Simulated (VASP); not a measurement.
VASP runs on SrTe (rock salt) share one base input (PBE GGA, plane waves, VASP's PBE PAW potentials (set 64)) and change the settings named in each case.

File POSCAR:
```
SrTe
1.0
  0.0000000000   3.3969350000   3.2783300000
  3.3882300000   0.0000000000   3.2783300000
  3.3882300000   3.3969350000   0.0000000000
Sr Te
1 1
direct
  0.0000000000   0.0000000000   0.0000000000
  0.4960210000   0.5039790000   0.5039790000
```

### KPOINTS
```
kpoints
0
G
 6 6 6
```

### INCAR
```
ALGO = Normal
EDIFF = 1E-6
ENCUT = 400
GGA = PE
ISIF = 2
ISMEAR = 0
LASPH = .TRUE.
LCHARG = .FALSE.
LMAXMIX = 4
LREAL = .FALSE.
LWAVE = .FALSE.
NELM = 100
PREC = Accurate
SIGMA = 0.05
SYSTEM = SrTe
```

POTCAR, in this order: Sr_sv Te (PBE.64 set). Program: vasp_std.

| change | E(σ→0) (eV/atom) | pressure (GPa) | plane waves |
|---|---|---|---|
| base run | -4.1261 | 0.34 | 1387 |
| ENCUT = 150 | -4.2485 | -3.73 | 323 |
| ENCUT = 350 | -4.1261 | 0.35 | 1146 |
| ENCUT = 500 | -4.1270 | 0.36 | 1931 |
| ENCUT = 525 | -4.1270 | 0.36 | 2086 |
| ENCUT = 600 | -4.1270 | 0.37 | 2561 |
| ENCUT = 775 | -4.1271 | 0.37 | 3727 |
| ENCUT = 800 | -4.1271 | 0.37 | 3903 |
 Unless said otherwise, spin-orbit coupling is left out, though it shifts the bands of the heavy elements here.

Left out are runs that ran out of time, are held back, or changed the cell or the kind of run, fixed moments of cells without a moment, rows past the twelfth, gaps on odd meshes, pressures of charged cells and columns that move by less than the noise.

The compound is SrTe in the rock salt structure. The cell was not relaxed at this level, it is distorted from the ideal structure.
